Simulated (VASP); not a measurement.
VASP input:

**POSCAR**
```
Tl
1
    1.7300000000    -2.9964480000     0.0000000000
    1.7300000000     2.9964480000     0.0000000000
    0.0000000000     0.0000000000     5.5200000000
Tl
2
Selective dynamics
Direct
  0.3596718692   0.7096922926   0.2500000000 F F F
  0.6666670000   0.3333330000   0.7500000000 F F F
```

### INCAR
```
SYSTEM = Tl
PREC = Accurate
ENCUT = 400
EDIFF = 1E-6
NELM = 100
ALGO = Normal
LREAL = .FALSE.
LASPH = .TRUE.
ISMEAR = 1
SIGMA = 0.1
GGA = PE
LMAXMIX = 4
LWAVE = .FALSE.
LCHARG = .FALSE.
ISIF = 2
IBRION = 2
NSW = 40
EDIFFG = -0.01
```

### KPOINTS
```
Automatic mesh
0
Gamma
9 9 5
0 0 0
```

POTCAR, in this order: Tl_d (PBE.64 set). Program: vasp_std.

**Question.** What happens when VASP runs on this input?

**Answer.** There is a fault: selective dynamics freezes every atom. The run ends without an error. Against the sound run, the energy per atom (σ→0) goes up by 0.001 eV/atom; the pressure hardly moves; the largest force rises by 0.035 eV/Å.

File standard output:
```
 POSCAR found type information on POSCAR Tl
 POSCAR found :  1 types and       2 ions
 Reading from existing POTCAR
 Reading from existing POTCAR
 LDA part: xc-table for (Slater+PW92), standard interpolation
 POSCAR, INCAR and KPOINTS ok, starting setup
 WAVECAR not read
 entering main loop
       N       E                     dE             d eps       ncg     rms          rms(c)
DAV:   1     0.108819730258E+03    0.10882E+03   -0.12716E+04  4262   0.118E+03
DAV:   2    -0.271176490235E+01   -0.11153E+03   -0.11033E+03  4549   0.261E+02
DAV:   3    -0.441711195158E+01   -0.17053E+01   -0.16949E+01  4849   0.294E+01
DAV:   4    -0.442702439833E+01   -0.99124E-02   -0.99082E-02  4609   0.236E+00
DAV:   5    -0.442713906214E+01   -0.11466E-03   -0.11466E-03  4747   0.256E-01    0.313E+00
DAV:   6    -0.438262380384E+01    0.44515E-01   -0.85429E-02  4375   0.250E+00    0.218E+00
DAV:   7    -0.437477621047E+01    0.78476E-02   -0.40065E-02  4356   0.171E+00    0.694E-01
DAV:   8    -0.437410224158E+01    0.67397E-03   -0.35000E-03  4310   0.482E-01    0.366E-02
DAV:   9    -0.437410773039E+01   -0.54888E-05   -0.20289E-05  4975   0.427E-02    0.118E-02
DAV:  10    -0.437411308604E+01   -0.53556E-05   -0.57531E-06  4170   0.221E-02    0.194E-03
DAV:  11    -0.437411334008E+01   -0.25404E-06   -0.46126E-07  2259   0.573E-03
   1 F= -.43741133E+01 E0= -.43736672E+01  d E =-.437411E+01
 curvature:   0.00 expect dE= 0.000E+00 dE for cont linesearch  0.000E+00
 trial: gam= 0.00000 g(F)=  0.000E+00 g(S)=  0.000E+00 ort = 0.000E+00 (trialstep = 0.100E+01)
 search vector abs. value=  0.100E-09
 reached required accuracy - stopping structural energy minimisation
```

OUTCAR:
```
------------------------ aborting loop because EDIFF is reached ----------------------------------------
  FORCE on cell =-STRESS in cart. coord.  units (eV):
  Direction    XX          YY          ZZ          XY          YZ          ZX
  --------------------------------------------------------------------------------------
  Total        1.0638631      0.9525611      1.5103079      0.1962804      0.0000000      0.0000000
  in kB       29.7834090     26.6674515     42.2818663      5.4949734      0.0000000      0.0000000
  external PRESSURE =      32.9109089 kB  Pullay stress =       0.0000000 kB
  volume of cell :       57.23
      direct lattice vectors                 reciprocal lattice vectors
     1.730000000 -2.996448000  0.000000000     0.289017341 -0.166864234  0.000000000
     1.730000000  2.996448000  0.000000000     0.289017341  0.166864234  0.000000000
     0.000000000  0.000000000  5.520000000     0.000000000  0.000000000  0.181159420
 POSITION                                       TOTAL-FORCE (eV/Angst)
 -----------------------------------------------------------------------------------
      1.85000      1.04882      1.38000        -0.038426     -0.020747     -0.000000
      1.73000     -0.99882      4.14000         0.038426      0.020747      0.000000
 -----------------------------------------------------------------------------------
    total drift:                               -0.000025      0.000026     -0.000000
  FREE ENERGIE OF THE ION-ELECTRON SYSTEM (eV)
  ---------------------------------------------------
  free  energy   TOTEN  =        -4.3741133401 eV

  energy  without entropy=       -4.3727748651  energy(sigma->0) =       -4.37366718

 reached required accuracy - stopping structural energy minimisation
```
(Selected blocks of OUTCAR.)

To mend it, correct POSCAR.
### POSCAR
```
Tl
1
    1.7300000000    -2.9964480000     0.0000000000
    1.7300000000     2.9964480000     0.0000000000
    0.0000000000     0.0000000000     5.5200000000
Tl
2
Direct
  0.3596718692   0.7096922926   0.2500000000
  0.6666670000   0.3333330000   0.7500000000
```
The mended run (PBE GGA, plane waves, VASP's PBE PAW potentials (set 64)) converges, and its OSZICAR ends with
```
   5 F= -.43763629E+01 E0= -.43758840E+01  d E =-.224959E-02
```

The compound is Tl in the hcp structure. The cell was not relaxed at this level, atoms are displaced from their ideal sites.
